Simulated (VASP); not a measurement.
# Y2NF2: single point with PBE

Y2NF2, a sheet with vacuum:

```
N Y F
1.0
     3.46380    0.00000    0.00000
    -1.73190    2.99974    0.00000
     0.00000    0.00000   33.20000
N Y F
1 2 2
Direct
  0.00000 0.00000 0.30120
  0.33333 0.66667 0.34129
  0.66667 0.33333 0.26112
  0.66667 0.33333 0.37895
  0.33333 0.66667 0.22346
```

```json
{"Program": "VASP 6.6.1", "Task": "single point", "Functional": "PBE", "Potentials or basis": "VASP PAW PBE potentials, release 64 (N, Y_sv, F)", "Cutoff": "520 eV", "k mesh": "12 × 12 × 1", "Occupations": "methfessel-paxton, width 0.2 eV", "Spin": "no spin polarisation"}
```

```json
{
 "Largest force": "0.007 eV/Å"
}
```

Forces on the atoms (eV/Å):
```
N    0.000  0.000  0.000
Y    0.000  0.000 -0.007
Y    0.000  0.000  0.007
F    0.000  0.000  0.003
F    0.000  0.000 -0.003
```

Levels at points of the mesh, in eV from the Fermi level:
```tsv
k point	band 16	band 17	band 18	band 19	band 20	band 21	band 22	band 23	band 24	band 25
(0.00, 0.00, 0.00)	-7.22	-7.22	-4.47	-3.56	-3.56	1.09	1.38	1.38	1.44	1.78
(0.50, 0.00, 0.00)	-7.07	-7.04	-4.52	-3.87	-3.62	-0.95	2.30	3.32	3.60	4.10
```

It took 7.4 min on 1 thread of Intel(R) Xeon(R) Platinum 8259CL CPU @ 2.50GHz (Skylake/Cascade Lake), with other jobs on the host, peak memory 0.56 GiB.

Caveat: an odd number of electrons without spin polarisation forces a metal; a magnetic or distorted state may lie lower.
